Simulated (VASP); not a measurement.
Input:

```
CsSnI3
1.0
    6.24034     0.00000     0.00000
    0.00000     6.24034     0.00000
    0.00000     0.00000     6.24034
Cs Sn I
1 1 3
Direct
  0.00000   0.00000   0.00000
  0.50000   0.50000   0.50000
  0.50000   0.00000   0.50000
  0.00000   0.50000   0.50000
  0.50000   0.50000   0.00000
```

Level of theory: PBE GGA, VASP's PBE PAW potentials (set 64) (plane waves; VASP). Numerical set-up: 480 eV cut-off, 6×6×6 Γ-centred mesh, Gaussian smearing of 0.050 eV, potentials Cs_sv Sn_d I.

Stress in GPa, positive for a compressed cell; the cube axes lie along x, y and z, and the ions stay on their sites.

| strain | σxx | σyy | σzz |
|---|---|---|---|
| none | 0.35 | 0.35 | 0.35 |
| εzz = +0.5 % | 0.33 | 0.33 | 0.16 |
| εzz = -0.5 % | 0.38 | 0.38 | 0.56 |
| εzz = +1.0 % | 0.30 | 0.30 | -0.02 |
| εzz = -1.0 % | 0.41 | 0.41 | 0.78 |
| εzz = +1.5 % | 0.27 | 0.27 | -0.19 |
| εzz = +2.0 % | 0.24 | 0.24 | -0.35 |
| εzz = -2.0 % | 0.47 | 0.47 | 1.25 |

**Question.** Fit C11 and C12 to these rows, and predict the stress for εzz = -3.0 %.

**Answer.** Least squares on Δσ_i = −C11 ε_i − C12 (ε_j + ε_k) over all components shown gives C11 = 39 GPa and C12 = 6 GPa, and so σxx, σyy, σzz = 0.52, 0.52, 1.53 GPa. The run gave 0.54, 0.54, 1.78 GPa; the difference holds the non-linear terms and numerical noise.

Left out are shears, moved atoms, failed runs and, from the fit, strains over 2.5 %.

The compound is CsSnI3 in the cubic perovskite structure, the ideal cubic form; the compound distorts at low or room temperature.
